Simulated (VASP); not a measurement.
A convergence study with VASP on WS$_{2}$ (2H layered): one setting is varied, all else stays as given below, so the limit is that of these other settings. ε∞ is the independent-particle value.

```xyz
6
Lattice="1.5750 -2.7280 0.0000 1.5750 2.7280 0.0000 0.0000 0.0000 12.3200" Properties=species:S:1:pos:R:3 pbc="T T T"
W      1.5750     0.9093     3.0800
W      1.5750    -0.9093     9.2400
S      1.5750     0.9093    10.8170
S      1.5750    -0.9093     4.6570
S      1.5750    -0.9093     1.5030
S      1.5750     0.9093     7.6630
```

Computed with PBEsol GGA, VASP's PBE PAW potentials (set 64) (plane waves; VASP). The tightest run used: 550 eV cut-off, 7×7×2 Γ-centred mesh, Gaussian smearing of 0.050 eV, potentials W_sv S.

Problem. The settings run are NBANDS = 27; NBANDS = 28; NBANDS = 30; NBANDS = 34; NBANDS = 42; NBANDS = 58; NBANDS = 90; NBANDS = 154. From which on does the mean ε∞ stay within 0.3  of the tightest run?

Solution. From NBANDS = 58 on: it is off by 0.06 there and by no more than 0.3 in any finer run, while NBANDS = 42 is off by 0.39.
```tsv
setting	mean ε∞	bands	difference judged ()
NBANDS = 27	3.69	27	9.10
NBANDS = 28	5.91	28	6.89
NBANDS = 30	8.20	30	4.60
NBANDS = 34	10.89	34	1.91
NBANDS = 42	12.40	42	0.39
NBANDS = 58	12.73	58	0.06
NBANDS = 90	12.77	90	0.02
NBANDS = 154	12.80	154	0.00
```

The compound is WS2 in the 2H layered structure. The cell was not relaxed at this level.
